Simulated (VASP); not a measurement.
Level of theory: LDA (Ceperley-Alder, Perdew-Zunger), VASP's LDA PAW potentials (set 64) (plane waves; VASP).

A VASP calculation is set up with these files.

KPOINTS:
```
Automatic mesh
0
Gamma
17 17 17
0 0 0
```

### POSCAR
```
TaC
1
    0.0000000000     2.1854000000     2.1854000000
    2.1854000000     0.0000000000     2.1854000000
    2.1854000000     2.1854000000     0.0000000000
Ta C
1 1
Direct
  0.0000000000   0.0000000000   0.0000000000
  0.5000000000   0.5000000000   0.5000000000
```

INCAR:
```
SYSTEM=TaC
ALGO=Normal   ! blocked Davidson
LMAXMIX=6   ! l cut-off of mixed one-centre charges
SIGMA=0.1   ! width (eV)
ENCUT=400   ! plane-wave cut-off (eV)
ISIF=2   ! forces and stress, cell fixed
EDIFF=1E-6   ! SCF stop (eV)
LREAL=.False.   ! projection in real space or not
NELM=100   ! most electronic steps
LASPH=.True.   ! aspherical one-centre terms
ISMEAR=0   ! Gaussian
LCHARG=.False.
LWAVE=.False.
PREC=Accurate
```

POTCAR, in this order: Ta_pv C (LDA.64 set). Program: vasp_std.

At this cut-off the stress carries a Pulay error, which pulls relaxed volumes low. Unless said otherwise, spin-orbit coupling is left out, though it shifts the bands of the heavy elements here.

**Question.** What does the run give for the energy per atom (σ→0), pressure, band gap (on the k-mesh)?

**Answer.** 
```
Property                                                    Result
------------------------  ----------------------------------------
energy per atom (σ→0)                              -12.131 eV/atom
band gap (on the k-mesh)  none (metal, semimetal or under 0.01 eV)
pressure                                                 12.27 GPa
```

File OSZICAR:
```
...
DAV:   6    -0.243653756910E+02    0.33760E+01   -0.15425E+01  3921   0.319E+01    0.110E+01
DAV:   7    -0.242979567945E+02    0.67419E-01   -0.29979E-01  3965   0.501E+00    0.640E+00
DAV:   8    -0.242659211199E+02    0.32036E-01   -0.53065E-02  3885   0.201E+00    0.303E-01
DAV:   9    -0.242650453845E+02    0.87574E-03   -0.60301E-03  4221   0.501E-01    0.135E-01
DAV:  10    -0.242649024358E+02    0.14295E-03   -0.98819E-04  4050   0.324E-01    0.298E-02
DAV:  11    -0.242648847727E+02    0.17663E-04   -0.74528E-05  4181   0.834E-02    0.136E-02
DAV:  12    -0.242648848565E+02   -0.83790E-07   -0.22356E-06  3640   0.174E-02
   1 F= -.24264885E+02 E0= -.24262481E+02  d E =-.480765E-02
```

The structure is a typed TaC crystal (Fm-3m). Its lattice was scaled by 0.98 before the run, which makes the volume 5.9 % smaller than the unscaled crystal's, and the cell was then held fixed, so the pressure is that of a compressed cell. The electron count is odd and the run is not spin-polarised, which forces a metal.
